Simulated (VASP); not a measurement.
Method: PBE GGA, VASP's PBE PAW potentials (set 64) (plane waves; VASP).

The input files of a VASP run:

POSCAR:
```
NaTc2
3.8403060
  0.0000000000   1.0000000000   1.0000000000
  1.0000000000   0.0000000000   1.0000000000
  1.0000000000   1.0000000000   0.0000000000
Tc Na
4 2
Direct
  0.1250000000   0.1250000000   0.1250000000
  0.6250000000   0.1250000000   0.1250000000
  0.1250000000   0.6250000000   0.1250000000
  0.1250000000   0.1250000000   0.6250000000
  0.7500000000   0.7500000000   0.7500000000
  0.5000000000   0.5000000000   0.5000000000
```

File KPOINTS:
```
Automatic
0
gamma
  5 5 5
0 0 0
```

**INCAR**
```
! general
SYSTEM   = NaTc2
PREC     = Accurate
ENCUT    = 300   ! plane-wave cut-off (eV)
LREAL    = F
LASPH    = T   ! aspherical one-centre terms

! electronic loop
EDIFF    = 1E-8
NELM     = 100   ! most electronic steps
ALGO     = Normal   ! blocked Davidson
LMAXMIX  = 4   ! l cut-off of mixed one-centre charges

! smearing
ISMEAR   = -1   ! Fermi-Dirac
SIGMA    = 0.1   ! width (eV)

! functional
GGA      = PE

! ions
IBRION   = 8
NSW      = 1
ISIF     = 2   ! forces and stress, cell fixed

! output
LWAVE    = F
LCHARG   = F

! other
LEPSILON = F
```

POTCAR, in this order: Tc_pv Na_pv (PBE.64 set). Program: vasp_std.

Output

### OSZICAR
```
       N       E                     dE             d eps       ncg     rms          rms(c)
DAV:   1     0.758845191903E+03    0.75885E+03   -0.29362E+04   876   0.133E+03
DAV:   2    -0.278812417500E+01   -0.76163E+03   -0.74556E+03   843   0.457E+02
DAV:   3    -0.398670962100E+02   -0.37079E+02   -0.35108E+02   970   0.116E+02
DAV:   4    -0.415533192743E+02   -0.16862E+01   -0.16143E+01  1024   0.203E+01
DAV:   5    -0.416061133398E+02   -0.52794E-01   -0.52490E-01   978   0.338E+00    0.230E+01
DAV:   6    -0.391525217244E+02    0.24536E+01   -0.11852E+01   931   0.174E+01    0.493E+00
DAV:   7    -0.390446474915E+02    0.10787E+00   -0.42697E-01   988   0.311E+00    0.212E+00
DAV:   8    -0.390071167368E+02    0.37531E-01   -0.76428E-02   922   0.138E+00    0.245E-01
DAV:   9    -0.390066804253E+02    0.43631E-03   -0.47204E-03   980   0.401E-01    0.138E-01
DAV:  10    -0.390067145400E+02   -0.34115E-04   -0.44336E-04   923   0.132E-01    0.482E-02
DAV:  11    -0.390067155512E+02   -0.10112E-05   -0.44700E-05  1108   0.500E-02    0.922E-03
DAV:  12    -0.390067149710E+02    0.58016E-06   -0.73768E-06   922   0.158E-02    0.307E-03
DAV:  13    -0.390067139753E+02    0.99571E-06   -0.45014E-07   957   0.359E-03    0.355E-04
DAV:  14    -0.390067140036E+02   -0.28262E-07   -0.21972E-08   735   0.812E-04    0.123E-04
DAV:  15    -0.390067140622E+02   -0.58619E-07   -0.37831E-09   530   0.320E-04    0.309E-05
DAV:  16    -0.390067140846E+02   -0.22387E-07   -0.12236E-09   481   0.170E-04    0.110E-05
DAV:  17    -0.390067140852E+02   -0.61664E-09   -0.64562E-10   481   0.108E-04
   1 F= -.39006714E+02 E0= -.38880808E+02  d E =-.251812E+00
 Linear response reoptimize wavefunctions
DAV:   1    -0.390067140848E+02    0.46202E-09   -0.23607E-10   481   0.667E-05
DAV:   2    -0.390067140848E+02   -0.28194E-10   -0.11146E-10   474   0.466E-05
 Linear response DOF=           2
 Linear response progress:
  Degree of freedom:   1/  2
       N       E                     dE             d eps       ncg     rms          rms(c)
RMM:   1    -0.909542579466E+00   -0.90954E+00   -0.38557E+00  3301   0.271E+01
RMM:   2    -0.101389042896E+01   -0.10435E+00   -0.17826E-01  4548   0.220E+00    0.168E-01
RMM:   3    -0.101224085191E+01    0.16496E-02   -0.12100E-02  5330   0.604E-01    0.942E-02
RMM:   4    -0.101087783665E+01    0.13630E-02   -0.23354E-03  5739   0.205E-01    0.311E-02
RMM:   5    -0.101089022688E+01   -0.12390E-04   -0.42380E-04  6353   0.739E-02    0.366E-02
RMM:   6    -0.101086576883E+01    0.24458E-04   -0.10940E-04  5827   0.330E-02    0.130E-02
RMM:   7    -0.101078544183E+01    0.80327E-04   -0.35571E-05  5911   0.204E-02    0.299E-03
RMM:   8    -0.101078724687E+01   -0.18050E-05   -0.93160E-06  6286   0.885E-03    0.253E-03
RMM:   9    -0.101078834736E+01   -0.11005E-05   -0.21670E-06  6233   0.412E-03    0.134E-03
RMM:  10    -0.101079158943E+01   -0.32421E-05   -0.28100E-06  6064   0.255E-03    0.511E-04
RMM:  11    -0.101079576075E+01   -0.41713E-05   -0.15896E-06  6252   0.137E-03    0.152E-04
RMM:  12    -0.101079794558E+01   -0.21848E-05   -0.14974E-06  6667   0.794E-04    0.847E-05
RMM:  13    -0.101079892812E+01   -0.98254E-06   -0.57887E-07  6083   0.498E-04    0.482E-05
RMM:  14    -0.101079900860E+01   -0.80483E-07   -0.29203E-07  6284   0.320E-04    0.230E-05
RMM:  15    -0.101079916606E+01   -0.15746E-06   -0.41347E-07  6373   0.214E-04    0.125E-05
RMM:  16    -0.101079924516E+01   -0.79101E-07   -0.72772E-07  6192   0.151E-04    0.911E-06
RMM:  17    -0.101079922565E+01    0.19509E-07   -0.54782E-08  6284   0.105E-04    0.469E-06
RMM:  18    -0.101079927022E+01   -0.44564E-07   -0.31183E-07  5941   0.768E-05    0.555E-06
RMM:  19    -0.101079929258E+01   -0.22365E-07   -0.10991E-07  5959   0.572E-05    0.311E-06
RMM:  20    -0.101079931926E+01   -0.26677E-07   -0.15654E-07  6060   0.436E-05    0.323E-06
RMM:  21    -0.101079937024E+01   -0.50980E-07   -0.13825E-07  5872   0.374E-05    0.163E-06
RMM:  22    -0.101079934250E+01    0.27740E-07   -0.99052E-08  5291   0.287E-05    0.236E-06
RMM:  23    -0.101079936057E+01   -0.18074E-07   -0.11668E-07  5710   0.228E-05    0.115E-06
RMM:  24    -0.101079936926E+01   -0.86916E-08   -0.11310E-07  5865   0.188E-05    0.776E-07
RMM:  25    -0.101079936625E+01    0.30164E-08   -0.87779E-08  5018   0.160E-05    0.119E-06
 Linear response progress:
  Degree of freedom:   2/  2
       N       E                     dE             d eps       ncg     rms          rms(c)
RMM:   1    -0.157467769606E+00   -0.15747E+00   -0.27928E-01  2171   0.378E+00
RMM:   2    -0.161687398842E+00   -0.42196E-02   -0.21528E-02  3021   0.557E-01    0.425E-02
RMM:   3    -0.161839196471E+00   -0.15180E-03   -0.84779E-04  3203   0.143E-01    0.862E-02
RMM:   4    -0.161746778014E+00    0.92418E-04   -0.21690E-04  3435   0.788E-02    0.125E-02
RMM:   5    -0.161750886791E+00   -0.41088E-05   -0.45890E-05  4195   0.275E-02    0.704E-03
RMM:   6    -0.161749064489E+00    0.18223E-05   -0.53667E-06  4113   0.111E-02    0.230E-03
RMM:   7    -0.161748286721E+00    0.77777E-06   -0.22558E-06  4125   0.585E-03    0.984E-04
RMM:   8    -0.161748021629E+00    0.26509E-06   -0.10547E-06  4549   0.315E-03    0.433E-04
RMM:   9    -0.161747595911E+00    0.42572E-06   -0.36338E-07  4195   0.183E-03    0.106E-04
RMM:  10    -0.161747638604E+00   -0.42693E-07   -0.31097E-07  4580   0.109E-03    0.728E-05
RMM:  11    -0.161747637277E+00    0.13272E-08   -0.36579E-08  4181   0.759E-04    0.308E-05
 Linear response finished
```

File OUTCAR:
```
------------------------ aborting loop because EDIFF is reached ----------------------------------------

   1 f  =    6.375126 THz    40.056097 2PiTHz  212.651308 cm-1    26.365390 meV
             X         Y         Z           dx          dy          dz
      0.960076  0.960076  0.960076     0.000000    0.000000    0.000000
      0.960076  2.880229  2.880229    -0.000000   -0.000000   -0.000000
      2.880229  0.960076  2.880229    -0.000000    0.000000    0.000000
      2.880229  2.880229  0.960076    -0.000000    0.000000    0.000000
      5.760459  5.760459  5.760459    -0.001707   -0.707105   -0.000000
      3.840306  3.840306  3.840306     0.001707    0.707105   -0.000000

   2 f  =    6.375126 THz    40.056097 2PiTHz  212.651308 cm-1    26.365390 meV
             X         Y         Z           dx          dy          dz
      0.960076  0.960076  0.960076     0.000000   -0.000000    0.000000
      0.960076  2.880229  2.880229     0.000000   -0.000000    0.000000
      2.880229  0.960076  2.880229     0.000000   -0.000000   -0.000000
      2.880229  2.880229  0.960076     0.000000   -0.000000    0.000000
      5.760459  5.760459  5.760459    -0.707105    0.001707    0.000000
      3.840306  3.840306  3.840306     0.707105   -0.001707    0.000000

   3 f  =    6.375126 THz    40.056097 2PiTHz  212.651308 cm-1    26.365390 meV
             X         Y         Z           dx          dy          dz
      0.960076  0.960076  0.960076    -0.000000   -0.000000    0.000000
      0.960076  2.880229  2.880229     0.000000   -0.000000    0.000000
      2.880229  0.960076  2.880229    -0.000000    0.000000   -0.000000
      2.880229  2.880229  0.960076     0.000000    0.000000   -0.000000
      5.760459  5.760459  5.760459    -0.000000   -0.000000   -0.707107
      3.840306  3.840306  3.840306     0.000000    0.000000    0.707107

   4 f  =    6.019138 THz    37.819362 2PiTHz  200.776845 cm-1    24.893145 meV
             X         Y         Z           dx          dy          dz
      0.960076  0.960076  0.960076     0.065821    0.069067   -0.165070
      0.960076  2.880229  2.880229    -0.046050    0.076732   -0.157405
      2.880229  0.960076  2.880229     0.075300   -0.044618   -0.155591
      2.880229  2.880229  0.960076    -0.055530   -0.052283   -0.147926
      5.760459  5.760459  5.760459    -0.041483   -0.051299    0.656731
      3.840306  3.840306  3.840306    -0.041483   -0.051299    0.656731

   5 f  =    6.019138 THz    37.819362 2PiTHz  200.776845 cm-1    24.893145 meV
             X         Y         Z           dx          dy          dz
      0.960076  0.960076  0.960076    -0.162830    0.092077    0.041006
      0.960076  2.880229  2.880229    -0.145857   -0.027603   -0.078674
      2.880229  0.960076  2.880229    -0.140075   -0.033386    0.063761
      2.880229  2.880229  0.960076    -0.168612    0.086294   -0.055920
      5.760459  5.760459  5.760459     0.647691   -0.123146    0.031292
      3.840306  3.840306  3.840306     0.647691   -0.123146    0.031292

   6 f  =    6.019138 THz    37.819362 2PiTHz  200.776845 cm-1    24.893145 meV
             X         Y         Z           dx          dy          dz
      0.960076  0.960076  0.960076     0.036469   -0.137578    0.056978
      0.960076  2.880229  2.880229    -0.093707   -0.159769    0.034786
      2.880229  0.960076  2.880229    -0.082975   -0.170501   -0.062467
      2.880229  2.880229  0.960076     0.025737   -0.148310   -0.084658
      5.760459  5.760459  5.760459     0.120097    0.646414    0.058079
      3.840306  3.840306  3.840306     0.120097    0.646414    0.058079

   7 f  =    5.522615 THz    34.699613 2PiTHz  184.214604 cm-1    22.839690 meV
             X         Y         Z           dx          dy          dz
      0.960076  0.960076  0.960076     0.288675    0.288675    0.288675
      0.960076  2.880229  2.880229     0.288675   -0.288675   -0.288675
      2.880229  0.960076  2.880229    -0.288675    0.288675   -0.288675
      2.880229  2.880229  0.960076    -0.288675   -0.288675    0.288675
      5.760459  5.760459  5.760459     0.000000    0.000000    0.000000
      3.840306  3.840306  3.840306     0.000000    0.000000    0.000000

   8 f  =    4.278397 THz    26.881964 2PiTHz  142.711979 cm-1    17.694022 meV
             X         Y         Z           dx          dy          dz
      0.960076  0.960076  0.960076    -0.099495    0.338796   -0.239302
      0.960076  2.880229  2.880229     0.099495   -0.339521    0.439015
      2.880229  0.960076  2.880229     0.100219   -0.338796   -0.439015
      2.880229  2.880229  0.960076    -0.100219    0.339521    0.239302
      5.760459  5.760459  5.760459    -0.000000    0.000000    0.000000
      3.840306  3.840306  3.840306    -0.000000    0.000000   -0.000000

   9 f  =    4.278397 THz    26.881964 2PiTHz  142.711979 cm-1    17.694022 meV
             X         Y         Z           dx          dy          dz
      0.960076  0.960076  0.960076     0.014087    0.311539   -0.325627
      0.960076  2.880229  2.880229    -0.014087    0.163016   -0.177104
      2.880229  0.960076  2.880229    -0.488643   -0.311539    0.177104
      2.880229  2.880229  0.960076     0.488643   -0.163016    0.325627
      5.760459  5.760459  5.760459     0.000000   -0.000000   -0.000000
      3.840306  3.840306  3.840306     0.000000    0.000000   -0.000000

  10 f  =    4.278397 THz    26.881964 2PiTHz  142.711979 cm-1    17.694022 meV
             X         Y         Z           dx          dy          dz
      0.960076  0.960076  0.960076    -0.489798    0.195346    0.294452
      0.960076  2.880229  2.880229     0.489798    0.328864    0.160934
      2.880229  0.960076  2.880229    -0.034412   -0.195346   -0.160934
      2.880229  2.880229  0.960076     0.034412   -0.328864   -0.294452
      5.760459  5.760459  5.760459     0.000000   -0.000000   -0.000000
      3.840306  3.840306  3.840306    -0.000000    0.000000   -0.000000

  11 f/i=    0.017222 THz     0.108209 2PiTHz    0.574466 cm-1     0.071225 meV
             X         Y         Z           dx          dy          dz
      0.960076  0.960076  0.960076     0.171596    0.019004    0.439588
      0.960076  2.880229  2.880229     0.175029    0.020293    0.440877
      2.880229  0.960076  2.880229     0.171754    0.023568    0.439747
      2.880229  2.880229  0.960076     0.174871    0.022279    0.441036
      5.760459  5.760459  5.760459     0.082838    0.010174    0.210456
      3.840306  3.840306  3.840306     0.082838    0.010174    0.210456

  12 f/i=    0.017222 THz     0.108209 2PiTHz    0.574466 cm-1     0.071225 meV
             X         Y         Z           dx          dy          dz
      0.960076  0.960076  0.960076     0.136320   -0.453492   -0.029859
      0.960076  2.880229  2.880229     0.132719   -0.452491   -0.028859
      2.880229  0.960076  2.880229     0.132950   -0.452722   -0.033229
      2.880229  2.880229  0.960076     0.136089   -0.453722   -0.032229
      5.760459  5.760459  5.760459     0.064297   -0.216572   -0.014838
      3.840306  3.840306  3.840306     0.064297   -0.216572   -0.014838

...
```
(Selected blocks of OUTCAR.)

At this cut-off the stress carries a Pulay error, which pulls relaxed volumes low.

The structure was generated: NaTc2 was put into an ordered model structure, which need not be its known phase. The cell was not relaxed at this level and is stretched (pressure about -10 GPa). Five optical modes at Γ, in the part of the list left out, are imaginary (two at 22.6i and three at 87.1i cm-1), so this structure is a saddle point, not a minimum. Modes 11 and 12 are acoustic, zero but for numerical noise. The run is one of a series of settings (EDIFF = 1E-8, IBRION = 8, LEPSILON = .FALSE., NSW = 1 against the base run), some of them coarse on purpose.
